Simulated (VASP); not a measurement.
# SiSnGe with optB86b-vdW: from relaxation to properties, part 3 of 5

Aim: relax SiSnGe, then compute properties on the relaxed cell. The cell is invented: it takes the structure of a Materials Project entry for SrSiGe (space group 187 there), with some of its atoms replaced by other elements, volume scaled by an estimate. It may not be a known or stable phase.

VASP 6.6.1, plane waves and PAW; the level of theory is named at each step.

Still holding for the runs below: The k-mesh is coarse for a metal.

So far. Step 3 (Relaxing cell and atoms (optB86b-vdW)): It ends with forces that vanish by symmetry and a pressure of 0.05 GPa. Step 4 (Second relaxation): It ends with forces that vanish by symmetry and a pressure of -0.03 GPa. The relaxed cell has a = 4.595, c = 3.414 Å (conventional setting).

### 5. Density, ELF and potential (optB86b-vdW)

Level of this step: optB86b-vdW; plane waves and PAW (Sn_d, Ge_d, Si); invented cell (VASP).

The relaxed cell gets a fresh self-consistent run, on a basis set for its own volume, to fix the density and to check the remaining stress.

INCAR reads:

```
SYSTEM = SiSnGe
PREC = Accurate
ENCUT = 410
EDIFF = 1E-06
NELM = 100
ISMEAR = 0
SIGMA = 0.05
LREAL = .FALSE.
ALGO = Normal
GGA = MK
AGGAC = 0
LUSE_VDW = .TRUE.
PARAM1 = 0.1234
PARAM2 = 1
LASPH = .TRUE.
NBANDS = 22
LORBIT = 11
LWAVE = .FALSE.
LCHARG = .TRUE.
ISIF = 2
LELF = .TRUE.
LVHAR = .TRUE.
```

POSCAR reads:

```
SiSnGe
1.0
    4.5946423539      0.0000000000      0.0000000000
   -2.2973211770      3.9790770359      0.0000000000
    0.0000000000      0.0000000000      3.4139887757
Sn Ge Si
1 1 1
Direct
    0.6666666700      0.3333333300      0.0000000000
    0.0000000000      0.0000000000      0.5000000000
    0.3333333300      0.6666666700      0.5000000000
```

KPOINTS reads:

```
Automatic mesh
0
Gamma
6 6 7
0 0 0
```

The projector-augmented-wave data sets are Sn_d, Ge_d and Si (PBE family, release 64).

The run is started by

```bash
> mpirun -np 1 vasp_std
```

The program printed:

```text
[... set-up lines as in an earlier step ...]
 entering main loop
       N       E                     dE             d eps       ncg     rms          rms(c)
DAV:   1     0.226485892290E+03    0.22649E+03   -0.14246E+04  1344   0.261E+03
DAV:   2     0.261340889267E+02   -0.20035E+03   -0.19415E+03  1244   0.553E+02
DAV:   3    -0.404755828607E+01   -0.30182E+02   -0.29742E+02  1478   0.148E+02
DAV:   4    -0.514626516238E+01   -0.10987E+01   -0.10969E+01  1436   0.321E+01
DAV:   5    -0.517372084259E+01   -0.27456E-01   -0.27455E-01  1622   0.536E+00    0.267E+00
DAV:   6    -0.509135008310E+01    0.82371E-01   -0.99149E-02  1514   0.328E+00    0.152E+00
DAV:   7    -0.507371100766E+01    0.17639E-01   -0.54270E-02  1452   0.188E+00    0.340E-01
DAV:   8    -0.507252803247E+01    0.11830E-02   -0.69164E-03  1412   0.807E-01    0.986E-02
DAV:   9    -0.507251853446E+01    0.94980E-05   -0.59220E-04  1482   0.200E-01    0.580E-02
DAV:  10    -0.507251522903E+01    0.33054E-05   -0.72373E-05  1566   0.828E-02    0.243E-02
DAV:  11    -0.507251755215E+01   -0.23231E-05   -0.13756E-05  1508   0.413E-02    0.504E-03
DAV:  12    -0.507251700810E+01    0.54405E-06   -0.20032E-06   988   0.180E-02
   1 F= -.50725170E+01 E0= -.50722854E+01  d E =-.463231E-03
```

Elapsed: 52 s, on 1 MPI rank of AMD EPYC 7R43, shared host; peak memory 0.29 GiB.

OUTCAR, selected parts (step 5):

```text
   ENCUT  =  410.0 eV  30.13 Ry    5.49 a.u.   7.59  7.59  5.64*2*pi/ulx,y,z

   NELECT =      32.0000    total number of electrons

 E-fermi :   7.6785

 k-point     1 :       0.0000    0.0000    0.0000
  band No.  band energies     occupation
    ...
     14       5.0432      2.00000
     15       5.0432      2.00000
     16       5.6590      2.00000
     17       5.6590      2.00000
     18       7.5881      1.98948
     19      11.6507      0.00000
     20      13.6439      0.00000
     21      15.5477      0.00000
     22      16.7582      0.00000

Total vdW correction in eV:      5.2500243

  Total       -0.0101134     -0.0101134     -0.0041331      0.0000000      0.0000000      0.0000000
  in kB       -0.2596042     -0.2596042     -0.1060951      0.0000000      0.0000000      0.0000000
  external PRESSURE =      -0.2084345 kB  Pullay stress =       0.0000000 kB

 POSITION                                       TOTAL-FORCE (eV/Angst)
 -----------------------------------------------------------------------------------
      2.29732      1.32636      0.00000         0.000000     -0.000000      0.000000
      0.00000      0.00000      1.70699        -0.000000     -0.000000      0.000000
     -0.00000      2.65272      1.70699        -0.000000      0.000000      0.000000
 -----------------------------------------------------------------------------------
    total drift:                               -0.000014      0.000008      0.000000

  FREE ENERGIE OF THE ION-ELECTRON SYSTEM (eV)
  ---------------------------------------------------
  free  energy   TOTEN  =        -5.0725170081 eV

  energy  without entropy=       -5.0720537771  energy(sigma->0) =       -5.07228539

Total vdW correction in eV:      5.2500207

[... 3 parts as in an earlier step ...]

[... 13 further parts left out ...]
```

Numbers from this step:

| Item | Value |
| --- | --- |
| SCF cycles | 12 |
| free energy (TOTEN) | -5.073 eV |
| pressure | -0.02084 GPa |

Valence electrons inside each PAW sphere by angular momentum. Sphere charges, by row:

```csv
atom,s (e),p (e),d (e),tot (e)
Sn1,1.298,0.868,10,12.17
Ge2,1.249,0.977,10.03,12.25
Si3,0.868,0.679,0,1.547
```

Electrostatic potential energy in the ab plane at fractional z = 0.500, with atoms of Ge and Si within 0.2 Å of it. With pseudopotentials it is smooth inside the atoms' cores, unlike the true potential.

Ten even steps from '_' (-80 eV) to '@' (2 eV), each cell a mean:
```
--==##@@@@@@@@@@@@@@@@**==::
++##@@@@%%####%%@@@@@@**====
%%@@@@%%++::--**%%@@@@##****
@@@@%%==____..**@@@@@@@@@@@@
@@@@##..____::##@@@@@@@@@@@@
@@%%++____..**@@@@@@@@@@@@@@
@@%%**====##@@@@@@@@@@@@@@@@
@@@@%%%%%%@@@@@@@@@@@@@@@@@@
@@@@@@@@@@@@@@@@@@@@@@@@@@@@
@@@@@@@@@@@@@@@@@@@@@@@@@@@@
%%##%%@@@@@@@@@@@@@@@@@@@@@@
++++++%%@@@@@@@@@@@@@@@@@@##
----++##@@@@@@@@@@@@@@@@##==
::--++%%@@@@@@@@@@@@@@%%++--
```
Columns run along a (4.6 Å; values clipped at the 3rd and 97th percentile), rows up along b (4.6 Å). Atoms in or near the plane, at fractional coordinates: Ge at (0.00, 0.00), Si at (0.33, 0.67).

ELF in the ab plane at fractional z = 0.500, with atoms of Ge and Si within 0.2 Å of it. It is the smooth field of the valence electrons, not physical close to the nuclei.

Ten even steps from '_' (0.18) to '@' (0.79), each cell a mean:
```
..--++++++**####**++++++::__
--++**##%%%%%%%%%%##++++--::
++++%%@@@@**##@@@@##++++====
==**@@%%==..++@@%%**==------
==##%%++__..**%%**--::....::
==##%%==--++%%##--________..
==##%%%%%%%%##--..________..
==##@@@@@@##--..__________..
==**%%%%**--______________..
==++**++==..______..______..
==++++==--..____________..--
==--====--..__________..--==
..__--==--..________..--==::
--..====--::::::::::--==--..
```
Columns run along a (4.6 Å), rows up along b (4.6 Å). Atoms in or near the plane, at fractional coordinates: Ge at (0.00, 0.00), Si at (0.33, 0.67).

Valence density in the ab plane at fractional z = 0.500, with atoms of Ge and Si within 0.2 Å of it. It is the smooth field of the valence electrons, not physical close to the nuclei.

Ten steps, logarithmic in the rise over the least value, from '_' (0 e/Å³) to '@' (17 e/Å³), each cell a mean:
```
@@##--::::::::::::::::==##@@
**==::::::::::::::::::==**##
--::::::::::::::::::::--====
::::::::..__::::::::::::::::
..::::::____::::::..........
..::::....::::::............
..::::::::::::..............
..::::::::::................
..::::::::..................
::::::::....................
::----::::................::
****++--::..............::--
%%%%**--::............::==##
@@%%**::::..........::--**@@
```
Columns run along a (4.6 Å), rows up along b (4.6 Å). Atoms in or near the plane, at fractional coordinates: Ge at (0.00, 0.00), Si at (0.33, 0.67).

In this run the pressure is -0.02 GPa, small enough to go on.

### 6. Bands along the symmetry lines (optB86b-vdW)

The mesh alone shows little of the dispersion and can miss band extrema, so KPOINTS_OPT adds a path through the symmetry points after the self-consistent cycle.

Changes to INCAR since step 5:

```diff
@@ -15,8 +15,5 @@
 LASPH = .TRUE.
-NBANDS = 22
+NBANDS = 29
 LORBIT = 11
 LWAVE = .FALSE.
-LCHARG = .TRUE.
-ISIF = 2
-LELF = .TRUE.
-LVHAR = .TRUE.
+LCHARG = .FALSE.
```

POSCAR is that of step 5.

KPOINTS is that of step 5.

KPOINTS_OPT reads:

```
Line mode
16
Line-mode
Reciprocal
  0.00000000   0.00000000   0.00000000 GAMMA
  0.50000000   0.00000000   0.00000000 M

  0.50000000   0.00000000   0.00000000 M
  0.33333333   0.33333333   0.00000000 K

  0.33333333   0.33333333   0.00000000 K
  0.00000000   0.00000000   0.00000000 GAMMA

  0.00000000   0.00000000   0.00000000 GAMMA
  0.00000000   0.00000000   0.50000000 A

  0.00000000   0.00000000   0.50000000 A
  0.50000000   0.00000000   0.50000000 L

  0.50000000   0.00000000   0.50000000 L
  0.33333333   0.33333333   0.50000000 H

  0.33333333   0.33333333   0.50000000 H
  0.00000000   0.00000000   0.50000000 A

  0.50000000   0.00000000   0.50000000 L
  0.50000000   0.00000000   0.00000000 M

  0.33333333   0.33333333   0.00000000 K
  0.33333333   0.33333333   0.50000000 H
```

The run is started by

```bash
> mpirun -np 1 vasp_std
```

The program printed:

```text
[... set-up lines as in an earlier step ...]
 entering main loop
       N       E                     dE             d eps       ncg     rms          rms(c)
DAV:   1     0.247318651152E+03    0.24732E+03   -0.12693E+04  1991   0.195E+03
DAV:   2     0.315800640613E+02   -0.21574E+03   -0.20409E+03  1632   0.513E+02
DAV:   3    -0.386873953596E+01   -0.35449E+02   -0.34949E+02  1822   0.123E+02
DAV:   4    -0.514548315846E+01   -0.12767E+01   -0.12754E+01  1961   0.259E+01
DAV:   5    -0.517365044844E+01   -0.28167E-01   -0.28165E-01  1962   0.413E+00    0.267E+00
DAV:   6    -0.509143617140E+01    0.82214E-01   -0.66751E-02  2169   0.251E+00    0.153E+00
DAV:   7    -0.507364501807E+01    0.17791E-01   -0.37870E-02  2113   0.137E+00    0.340E-01
DAV:   8    -0.507251780378E+01    0.11272E-02   -0.61801E-03  2080   0.613E-01    0.963E-02
DAV:   9    -0.507251474452E+01    0.30593E-05   -0.47423E-04  1950   0.134E-01    0.576E-02
DAV:  10    -0.507251529683E+01   -0.55231E-06   -0.47312E-05  2271   0.511E-02    0.207E-02
DAV:  11    -0.507251728277E+01   -0.19859E-05   -0.57079E-06  1817   0.192E-02    0.403E-03
DAV:  12    -0.507251708584E+01    0.19693E-06   -0.91939E-07  1200   0.102E-02
   1 F= -.50725171E+01 E0= -.50722854E+01  d E =-.463280E-03
 Start KPOINTS_OPT (optional k-point list driver)
k-point batch [1-28\144]
       N       E                     dE             ncg
DAV:   1    -0.283152435179E+03   -0.13371E+05     1989
DAV:   2    -0.646672107263E+04   -0.61836E+04     1645
DAV:   3    -0.751809227895E+04   -0.10514E+04     1850
DAV:   4    -0.755849473518E+04   -0.40402E+02     1976
DAV:   5    -0.755938050308E+04   -0.88577E+00     1922
DAV:   6    -0.755941742416E+04   -0.36921E-01     2158
DAV:   7    -0.755941949439E+04   -0.20702E-02     2223
DAV:   8    -0.755941951318E+04   -0.18783E-04     1839
DAV:   9    -0.755941951343E+04   -0.25366E-06     1203
[...]
k-point batch [141-144\144]
       N       E                     dE             ncg
DAV:   1     0.199798324586E+05   -0.44972E+04      276
DAV:   2     0.190656060303E+05   -0.91423E+03      232
DAV:   3     0.189142786504E+05   -0.15133E+03      247
DAV:   4     0.189084130034E+05   -0.58656E+01      312
DAV:   5     0.189082839042E+05   -0.12910E+00      294
DAV:   6     0.189082794888E+05   -0.44154E-02      328
DAV:   7     0.189082793236E+05   -0.16513E-03      315
DAV:   8     0.189082793229E+05   -0.75526E-06      288
```

The job ended after 2.8 min (1 MPI rank; peak memory 0.31 GiB).

Parts of OUTCAR (step 6):

```text
   k-points           NKPTS =     28   k-points in BZ     NKDIM =     28   number of bands    NBANDS=     29

   NELECT =      32.0000    total number of electrons

 E-fermi :   7.6785

 k-point     1 :       0.0000    0.0000    0.0000
  band No.  band energies     occupation
    ...
     14       5.0433      2.00000
     15       5.0433      2.00000
     16       5.6590      2.00000
     17       5.6590      2.00000
     18       7.5881      1.98946
     19      11.6507      0.00000
     20      13.6439      0.00000
     21      15.5476      0.00000
     22      16.7582      0.00000
     23      16.7582      0.00000
    ...

Total vdW correction in eV:      5.2500231

  Total       -0.0001809     -0.0001809      0.0036010      0.0000000      0.0000000      0.0000000
  in kB       -0.0046441     -0.0046441      0.0924361      0.0000000      0.0000000      0.0000000
  external PRESSURE =       0.0277160 kB  Pullay stress =       0.0000000 kB

 POSITION                                       TOTAL-FORCE (eV/Angst)
 -----------------------------------------------------------------------------------
      2.29732      1.32636      0.00000        -0.000000      0.000000      0.000000
      0.00000      0.00000      1.70699         0.000000      0.000000      0.000000
     -0.00000      2.65272      1.70699         0.000000      0.000000      0.000000
 -----------------------------------------------------------------------------------
    total drift:                               -0.000014      0.000008      0.000000

  FREE ENERGIE OF THE ION-ELECTRON SYSTEM (eV)
  ---------------------------------------------------
  free  energy   TOTEN  =        -5.0725170858 eV

  energy  without entropy=       -5.0720538054  energy(sigma->0) =       -5.07228545

Total vdW correction in eV:      5.2500141

[... 8 parts as in an earlier step ...]

[... 8 further parts left out ...]
```

Spin-orbit coupling is off here; with elements this heavy it splits and shifts levels by tenths of an eV or more.

This step gave:

```
bands    : 29
pressure : 0.002772 GPa
```

Electronic bands along the path, in eV, zero at the Fermi level; # counts the bands kept:

| point | #3 | #4 | #5 | #6 | #7 | #8 | #9 | #10 |
| --- | --- | --- | --- | --- | --- | --- | --- | --- |
| Γ | -3.73 | -2.64 | -2.64 | -2.02 | -2.02 | -0.09 | 3.97 | 5.97 |
| 0.47 of the way | -5.14 | -4.07 | -0.92 | 0.35 | 0.44 | 1.59 | 4.78 | 4.79 |
| M | -5.74 | -4.76 | 2.07 | 2.38 | 2.45 | 3.16 | 3.91 | 4.43 |
| 0.47 of the way | -7.31 | -2.89 | 1.41 | 2.13 | 2.21 | 2.61 | 4.15 | 4.53 |
| K | -8.97 | -0.47 | 0.17 | 0.58 | 2.66 | 2.78 | 3.79 | 4.50 |
| 0.47 of the way | -6.85 | -2.29 | -1.85 | 0.83 | 2.24 | 2.59 | 4.32 | 5.40 |
| Γ | -3.73 | -2.64 | -2.64 | -2.02 | -2.02 | -0.09 | 3.97 | 5.97 |
| 0.47 of the way | -3.54 | -2.24 | -2.24 | -1.44 | -1.25 | -1.25 | 3.46 | 4.60 |
| A | -2.52 | -1.61 | -1.61 | 0.39 | 0.56 | 0.94 | 1.33 | 1.33 |
| 0.53 of the way | -5.36 | -2.69 | -2.29 | -1.96 | -0.22 | 0.48 | 1.76 | 3.31 |
| L | -6.40 | -4.65 | -2.66 | -2.63 | -0.71 | 0.04 | 4.72 | 5.70 |
| 0.47 of the way | -6.29 | -4.47 | -4.42 | -2.32 | -0.46 | 1.98 | 3.79 | 4.35 |
| H | -6.08 | -5.35 | -3.89 | -3.78 | 1.92 | 2.46 | 2.97 | 4.38 |
| 0.47 of the way | -5.62 | -3.70 | -2.84 | -1.69 | 0.02 | 0.67 | 2.15 | 3.66 |
| A | -2.52 | -1.61 | -1.61 | 0.39 | 0.56 | 0.94 | 1.33 | 1.33 |
| jump to L | -6.40 | -4.65 | -2.66 | -2.63 | -0.71 | 0.04 | 4.72 | 5.70 |
| 0.47 of the way | -5.36 | -3.92 | -2.36 | -1.85 | 1.71 | 2.21 | 4.19 | 4.60 |
| M | -5.74 | -4.76 | 2.07 | 2.38 | 2.45 | 3.16 | 3.91 | 4.43 |
| jump to K | -8.97 | -0.47 | 0.17 | 0.58 | 2.66 | 2.78 | 3.79 | 4.50 |
| 0.47 of the way | -8.31 | -1.77 | -1.21 | -1.03 | 1.07 | 1.33 | 1.68 | 6.42 |
| H | -6.08 | -5.35 | -3.89 | -3.78 | 1.92 | 2.46 | 2.97 | 4.38 |

Of the projections kept (Sn, Ge, Si), the largest for each band there; the rest of the weight can lie on other orbitals:

```
point       #3       #4       #5       #6       #7       #8       #9      #10
    Γ  Si 0.53  Ge 0.61  Ge 0.61  Sn 0.67  Sn 0.67  Ge 0.38  Sn 0.55  Ge 0.53
    M  Sn 0.42  Ge 0.40  Ge 0.49  Ge 0.39  Sn 0.46  Sn 0.58  Sn 0.62  Ge 0.55
    K  Si 0.73  Sn 0.37  Sn 0.40  Sn 0.36  Si 0.91  Ge 0.95  Sn 0.94  Sn 0.51
    Γ  Si 0.53  Ge 0.61  Ge 0.61  Sn 0.67  Sn 0.67  Ge 0.38  Sn 0.55  Ge 0.53
    A  Ge 0.54  Ge 0.61  Ge 0.61  Sn 0.75  Sn 0.65  Ge 0.65  Sn 0.98  Sn 0.98
    L  Sn 0.95  Sn 0.43  Ge 0.55  Sn 0.43  Ge 0.39  Sn 0.92  Si 0.41  Ge 0.60
```

There is no gap at this level.

[end of part 3 of 5]

[Lines on the potential files, build, host, timing and source positions are cut from VASP's logs without a mark.]

[Logs are printed without paths, hosts, clocks, repeated set-up lines and the standing remarks that a program may print on its own settings, such as how far it seeks lower states.]

[Hosts, paths, dates, database ids (printed as entryN), source tags and the programs' standing remarks are cut or masked in the printed files.]

[A measured line is paired with the nearest computed mode of its activity, which favours agreement.]

[In band tables of VASP the shares of atoms and orbitals are scaled to a sum of 1 inside the atoms' spheres.]
